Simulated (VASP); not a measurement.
Computed with HSE06 screened hybrid (exact exchange on a k-mesh reduced by 3x3x1), VASP's PBE PAW potentials (set 64) (plane waves; VASP).

Input for VASP

**INCAR**
```
# general
SYSTEM   = BN, 2 layers
PREC     = Normal
ENCUT    = 500
LREAL    = .False.
LASPH    = .True.
ISYM     = 3
SYMPREC  = 1E-4

# electronic loop
EDIFF    = 1E-5
NELM     = 50
NELMIN   = 4
ALGO     = Normal

# smearing
ISMEAR   = 0
SIGMA    = 0.05

# functional
GGA      = PE
LHFCALC  = .True.
AEXX     = 0.25
HFSCREEN = 0.2
PRECFOCK = Fast

# ions
ISIF     = 0

# output
LWAVE    = .False.
LCHARG   = .False.
LVHAR    = .True.

# other
NKREDX   = 3
NKREDY   = 3
```

### POSCAR
```
BN, 2 layers
1
    2.5083506748     0.0000000000     0.0000000000
   -1.2541753374     2.1722957993    -0.0000000000
   -0.0000000000     0.0000000000    19.2630032661
B N
2 2
Direct
  0.6666670000   0.3333330000   0.4139107458
  0.3333330000   0.6666670000   0.5860892542
  0.3333330000   0.6666670000   0.4137982148
  0.6666670000   0.3333330000   0.5862017852
```

**KPOINTS**
```
Automatic mesh
0
Gamma
12 12 1
0 0 0
```

POTCAR, in this order: B N (PBE.64 set). Program: vasp_std. Read from the step before: WAVECAR.

The resulting files:

**OSZICAR**
```
       N       E                     dE             d eps       ncg     rms          rms(c)
DAV:   1    -0.408738035648E+02   -0.40874E+02   -0.43411E-01   536   0.727E+00    0.661E-01
DAV:   2    -0.408772056176E+02   -0.34021E-02   -0.11678E-02   568   0.802E-01    0.444E-01
DAV:   3    -0.408756783241E+02    0.15273E-02   -0.16534E-03   580   0.326E-01    0.257E-01
DAV:   4    -0.408753628941E+02    0.31543E-03   -0.59006E-04   568   0.187E-01    0.151E-01
DAV:   5    -0.408752793998E+02    0.83494E-04   -0.79356E-05   552   0.784E-02    0.861E-02
DAV:   6    -0.408752494458E+02    0.29954E-04   -0.20737E-05   376   0.467E-02    0.476E-02
DAV:   7    -0.408752411314E+02    0.83144E-05   -0.97148E-06   384   0.333E-02
   1 F= -.40875241E+02 E0= -.40875241E+02  d E =-.244415E-19
```

### OUTCAR
```
------------------------ aborting loop because EDIFF is reached ----------------------------------------
  volume of cell :      104.96
      direct lattice vectors                 reciprocal lattice vectors
     2.508350675  0.000000000  0.000000000     0.398668340  0.230171232  0.000000000
    -1.254175337  2.172295799  0.000000000     0.000000000  0.460342464  0.000000000
     0.000000000  0.000000000 19.263003266     0.000000000  0.000000000  0.051912985
  FREE ENERGIE OF THE ION-ELECTRON SYSTEM (eV)
  ---------------------------------------------------
  free  energy   TOTEN  =       -40.8752411314 eV

  energy  without entropy=      -40.8752411314  energy(sigma->0) =      -40.87524113

  exchange ACFDT corr.  =         0.00000000  see jH, gK, PRB 81, 115126
```
(Selected blocks of OUTCAR.)

### OUTCAR
```
 val. band max:       -3.9051291238   @ k =   0.3333   0.3333   0.0000

 cond. band min:       1.9395131199   @ k =   0.0000   0.0000   0.0000


 Fermi energy:        -3.5968854770

 k-point     1 :       0.0000    0.0000    0.0000
  band No.  band energies     occupation
      1     -23.3728      2.00000
      2     -23.2164      2.00000
      3     -10.1278      2.00000
      4      -8.9867      2.00000
      5      -5.4719      2.00000
      6      -5.4718      2.00000
      7      -5.4509      2.00000
      8      -5.4509      2.00000
      9       1.9395      0.00000
     10       2.3798      0.00000
     11       2.9332      0.00000
     12       4.2816      0.00000

 k-point     2 :       0.0833    0.0000    0.0000
  band No.  band energies     occupation
      1     -23.2278      2.00000
      2     -23.0737      2.00000
      3      -9.9280      2.00000
      4      -8.7972      2.00000
      5      -6.0603      2.00000
      6      -6.0412      2.00000
      7      -5.7449      2.00000
      8      -5.7217      2.00000
      9       2.1698      0.00000
     10       2.5966      0.00000
     11       3.1590      0.00000
     12       4.4976      0.00000

 k-point     3 :       0.1667    0.0000    0.0000
  band No.  band energies     occupation
      1     -22.7991      2.00000
      2     -22.6524      2.00000
      3      -9.3327      2.00000
      4      -8.2394      2.00000
      5      -7.5719      2.00000
      6      -7.5539      2.00000
      7      -6.4172      2.00000
      8      -6.3895      2.00000
      9       2.8364      0.00000
     10       3.2358      0.00000
     11       3.8235      0.00000
     12       5.1266      0.00000

 k-point     4 :       0.2500    0.0000    0.0000
  band No.  band energies     occupation
      1     -22.1138      2.00000
      2     -21.9803      2.00000
      3      -9.5444      2.00000
      4      -9.5120      2.00000
      5      -8.3556      2.00000
      6      -7.3185      2.00000
...
```

Exact exchange is summed on a reduced mesh (NKRED).

The cell is a sheet with vacuum, built from BN (hex). The cell's shape comes from a PBE relaxation.
